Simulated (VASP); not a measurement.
Consider the following.

```xyz
2
Lattice="0.0000 2.9379 2.9379 2.9379 0.0000 2.9379 2.9379 2.9379 0.0000" Properties=species:S:1:pos:R:3 pbc="T T T"
Eu     0.0000     0.0000     0.0000
S      2.9379     2.9379     2.9379
```

These are PBE GGA, VASP's PBE PAW potentials (set 64) (plane waves; VASP) values and carry that method's errors. Settings: 530 eV cut-off, 7×7×7 Γ-centred mesh, Gaussian smearing of 0.050 eV, potentials Eu_2 S.

The 4f electrons are frozen in the core of the lanthanide potential, so 4f levels, which can set the real gap, and their magnetism are missing.

Question: Give the elastic stiffness tensor with the ions relaxed (GPa, in the frame of the cell).

Answer: 
```csv
,xx,yy,zz,yz,xz,xy
xx,139,17.5,17.5,0.0,0.0,0.0
yy,17.5,139,17.5,0.0,0.0,0.0
zz,17.5,17.5,139,0.0,0.0,0.0
yz,0.0,0.0,0.0,27.5,0.0,0.0
xz,0.0,0.0,0.0,0.0,27.5,0.0
xy,0.0,0.0,0.0,0.0,0.0,27.5
```

Question: What does the run give for the Hill bulk modulus, Hill shear modulus, Young's modulus, Poisson's ratio?

Answer: 
```
Quantity              Result
------------------  --------
Hill bulk modulus   579 kbar
Hill shear modulus  38.0 GPa
Young's modulus     93.5 GPa
Poisson's ratio        0.231
```

The compound is EuS in the rock salt structure. It was relaxed first.
